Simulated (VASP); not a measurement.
```xyz
16
Lattice="4.2175 0.0000 0.0000 0.0000 5.9645 0.0000 0.0000 0.0000 31.9827" Properties=species:S:1:pos:R:3 pbc="T T T"
Ca     0.0000     0.0000     8.8154
Ca     2.1088     2.9822    10.5801
Ca     0.0000     0.0000    12.8792
Ca     2.1088     2.9822    14.8960
Ca     0.0000     0.0000    17.0867
Ca     2.1088     2.9822    19.1035
Ca     0.0000     0.0000    21.4026
Ca     2.1088     2.9822    23.1673
Se     2.1088     0.0000    10.7208
Se     0.0000     2.9822     8.5567
Se     2.1088     0.0000    14.9442
Se     0.0000     2.9822    12.8071
Se     2.1088     0.0000    19.1757
Se     0.0000     2.9822    17.0385
Se     2.1088     0.0000    23.4260
Se     0.0000     2.9822    21.2619
```

Calculation: PBE GGA, VASP's PBE PAW potentials (set 64) (plane waves; VASP). Run with PREC = Normal, 400 eV cut-off, 5×4×1 Γ-centred mesh, Gaussian smearing of 0.050 eV, potentials Ca_sv Se.

What does the run give for the energy per atom (σ→0), band gap (on the k-mesh) with the smallest direct gap where there is one?

- band gap (on the k-mesh) = 1.87 eV
- smallest direct gap (on the k-mesh) = 1.87 eV
- energy per atom (σ→0) = -442.9 kJ/mol-atom

Only differences to runs with the same potentials and settings are physical.

The cell is a thin slab with vacuum, built from CaSe (rock salt): (110) face.
